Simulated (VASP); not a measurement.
# B2C in VASP: a series of runs, part 2 of 2

VASP 6.6.1.

### 3 Relaxation of cell and atoms, PBE

This run uses another cell than the first one, of 9.34 Å³/atom, 0.744 times its volume.

The input, INCAR:

```
SYSTEM = B2C
PREC     = Normal         ! precision mode
ENCUT    = 520            ! plane-wave cutoff, eV
EDIFF    = 1E-4           ! SCF threshold, eV
ISMEAR   = 0              ! smearing method
SIGMA    = 0.15           ! smearing width, eV
LREAL    = .FALSE.        ! projectors in reciprocal space
LASPH    = .TRUE.         ! aspherical terms in the spheres
NELM     = 60             ! most SCF steps
ALGO     = Fast           ! electronic algorithm
ISIF     = 3              ! what is computed and relaxed
LWAVE    = .FALSE.        ! write WAVECAR
LCHARG   = .FALSE.        ! write CHGCAR
GGA      = PE             ! functional
IBRION   = 2              ! ionic algorithm
NSW      = 24             ! ionic steps
EDIFFG   = -0.08          ! ionic threshold
KPAR     = 2
```

The input, KPOINTS:

```
Automatic mesh
0
G
  9 9 5
  0 0 0
```

The input, POSCAR:

```
B2C
1.0
    2.7215842400      0.0000000000      0.0000000000
   -1.3607921200      2.3569610900      0.0000000000
    0.0000000000      0.0000000000      4.3674533000
B C
2 1
Direct
    0.3333333300      0.6666666700      0.2521245200
    0.6666666700      0.3333333300      0.7478754800
    0.0000000000      0.0000000000      0.5000000000
```

Potentials or basis: VASP PAW PBE potentials, release 64 (B, C).

Run with:

```console
$ cat potpaw_PBE.64/B/POTCAR potpaw_PBE.64/C/POTCAR > POTCAR
$ mpirun -np 2 vasp_std > vasp.out
```

OUTCAR:

```text
SYSTEM = B2C
   PREC = Normal
   ENCUT = 520
   EDIFF = 1E-4
   ISMEAR = 0
   LREAL = .FALSE.
   LASPH = .TRUE.
   NELM = 60
   ISIF = 3
   GGA = PE
   IBRION = 2
   NSW = 24
   EDIFFG = -0.08

 ion  position               nearest neighbor table
   1  0.333  0.667  0.252-   3 1.91   3 1.91   3 1.91
   2  0.667  0.333  0.748-   3 1.91   3 1.91   3 1.91
   3  0.000  0.000  0.500-   1 1.91   2 1.91   1 1.91   2 1.91   2 1.91   1 1.91

  LATTYP: Found a hexagonal cell.
 ALAT       =     2.7215842400
 C/A-ratio  =     1.6047466897

  Lattice vectors:

 A1 = (   2.7215842400,   0.0000000000,   0.0000000000)
 A2 = (  -1.3607921200,   2.3569610900,   0.0000000000)
 A3 = (   0.0000000000,   0.0000000000,   4.3674533000)

Analysis of symmetry for initial positions (statically):
=====================================================================
 Subroutine PRICEL returns:
 Original cell was already a primitive cell.

 Routine SETGRP: Setting up the symmetry group for a
 hexagonal supercell.

 Subroutine GETGRP returns: Found 12 space group operations
 (whereof 12 operations were pure point group operations)
 out of a pool of 24 trial point group operations.

The static configuration has the point symmetry D_3d.

Analysis of symmetry for dynamics (positions and initial velocities):
=====================================================================
 Subroutine PRICEL returns:
 Original cell was already a primitive cell.

 Routine SETGRP: Setting up the symmetry group for a
 hexagonal supercell.

 Subroutine GETGRP returns: Found 12 space group operations
 (whereof 12 operations were pure point group operations)
 out of a pool of 24 trial point group operations.

The dynamic configuration has the point symmetry D_3d.

 Subroutine INISYM returns: Found 12 space group operations
[... 135 lines left out ...]
  volume of cell :       28.02
 maximum number of plane-waves:       768
   NGX = 11   NGY = 11   NGZ = 17

--------------------------------------- Ionic step        1  -------------------------------------------

 number of electron      10.0000000 magnetization

 Free energy of the ion-electron system (eV)
  ---------------------------------------------------
  ext. energy  EPLUGINS =         0.00000000
  ---------------------------------------------------
  free energy    TOTEN  =       -16.99131263 eV

  energy without entropy =      -16.98713441  energy(sigma->0) =      -16.98922352

------------------------ aborting loop because EDIFF is reached ----------------------------------------

  FORCE on cell =-STRESS in cart. coord.  units (eV):
  Direction    XX          YY          ZZ          XY          YZ          ZX
  --------------------------------------------------------------------------------------
  -------------------------------------------------------------------------------------
  Total       -4.8127512     -4.8127512    -14.0684554      0.0000000      0.0000000      0.0000000
  in kB     -275.2336500   -275.2336499   -804.5527723      0.0000000      0.0000000      0.0000000
  external PRESSURE =    -451.6733574 kB  Pullay stress =       0.0000000 kB
[... 283 lines left out ...]
--------------------------------------- Ionic step        9  -------------------------------------------

 number of electron      10.0000001 magnetization

 Free energy of the ion-electron system (eV)
  ---------------------------------------------------
  ext. energy  EPLUGINS =         0.00000000
  ---------------------------------------------------
  free energy    TOTEN  =       -19.71389434 eV

  energy without entropy =      -19.71158005  energy(sigma->0) =      -19.71273719

 E-fermi :   8.6821     XC(G=0): -12.7227

 val. band max:        8.6359209065   @ k =   0.2222   0.2222   0.4000
 cond. band min:       9.2339446883   @ k =   0.3333   0.2222   0.2000
 fundamental gap:      0.5980237818
 Fermi energy:         8.6820872105

 k-point     1 :       0.0000    0.0000    0.0000
  band No.  band energies     occupation
      1     -10.6989      2.00000
      2       2.1868      2.00000
      3       2.2458      2.00000
      4       7.9267      2.00000
      5       7.9267      2.00000
      6      12.2435      0.00000
      7      12.2435      0.00000
      8      19.2753      0.00000
      9      20.2257      0.00000
[... 265 lines left out ...]
 k-point    24 :      -0.1111    0.3333    0.2000
  band No.  band energies     occupation
      1      -8.3939      2.00000
      2       0.3781      2.00000
      3       1.7652      2.00000
      4       3.8170      2.00000
      5       7.2790      2.00000
      6      11.9014      0.00000
      7      14.2551      0.00000
      8      15.9946      0.00000
      9      17.9468      0.00000

 [... further k-points ...]

------------------------ aborting loop because EDIFF is reached ----------------------------------------

  FORCE on cell =-STRESS in cart. coord.  units (eV):
  Direction    XX          YY          ZZ          XY          YZ          ZX
  --------------------------------------------------------------------------------------
  -------------------------------------------------------------------------------------
  Total        0.0033211      0.0033211      0.0677141      0.0000000      0.0000000      0.0000000
  in kB        0.2837475      0.2837475      5.7852950      0.0000000      0.0000000      0.0000000
  external PRESSURE =       2.1175967 kB  Pullay stress =       0.0000000 kB
[... 18 lines left out ...]
  FREE ENERGIE OF THE ION-ELECTRON SYSTEM (eV)
  ---------------------------------------------------
  free  energy   TOTEN  =       -19.7138943368 eV

  energy  without entropy=      -19.7115800477  energy(sigma->0) =      -19.71273719

 reached required accuracy - stopping structural energy minimisation
```

It took 12 s on 2 MPI ranks of AMD EPYC 7R13 (Zen 3), shared host; peak memory 0.1 GiB.

What came out:

* Free energy: -19.7139 eV
* Relaxed volume: 6.25 Å³/atom
* Relaxed cell: a = 2.580 Å, b = 2.580 Å, c = 3.254 Å, α = 90.00°, β = 90.00°, γ = 120.00°
* Space group after relaxing (to 0.05 Å): P-3m1 (No. 164)
* Energy gained by relaxing: 907.5 meV/atom
* Ionic steps: 9
* Pressure after relaxing: 0.2 GPa
* Largest force after relaxing: 0.012 eV/Å
* Band gap on the k mesh: none (metal or under the smearing width)

Forces in eV/Å, atoms in the order of the input:
```
B    0.000  0.000 -0.012
B    0.000  0.000  0.012
C    0.000  0.000  0.000
```

The path:
| step | energy change (eV) | largest force (eV/Å) | pressure (GPa) | volume (Å³) |
| --- | --- | --- | --- | --- |
| 1 | 0.0000 | 3.0050 | -45.17 | 28.02 |
| 2 | -2.3515 | 2.5737 | 25.51 | 18.45 |
| 3 | -2.4548 | 1.0519 | 3.51 | 19.76 |
| 4 | -2.6660 | 0.8868 | -6.58 | 19.56 |
| 5 | -2.6660 | 0.8806 | -6.69 | 19.56 |
| 6 | -2.7201 | 0.1613 | -1.35 | 18.78 |
| 7 | -2.7207 | 0.0543 | -2.00 | 18.85 |
| 8 | -2.7217 | 0.0630 | 1.72 | 18.68 |
| 9 | -2.7226 | 0.0125 | 0.21 | 18.75 |

Final structure:
```
B C
1.0
     2.57962    0.00000    0.00000
    -1.28981    2.23402    0.00000
     0.00000    0.00000    3.25402
B C
2 1
Cartesian
  0.0000 1.4893 0.8272
  1.2898 0.7447 2.4268
  0.0000 0.0000 1.6270
```

Caveat: the volume moved by over 15 % at a fixed basis, so the end points are rough; the relaxation stopped at a loose force limit of 0.08 eV/Å, so its end isn't a converged minimum.
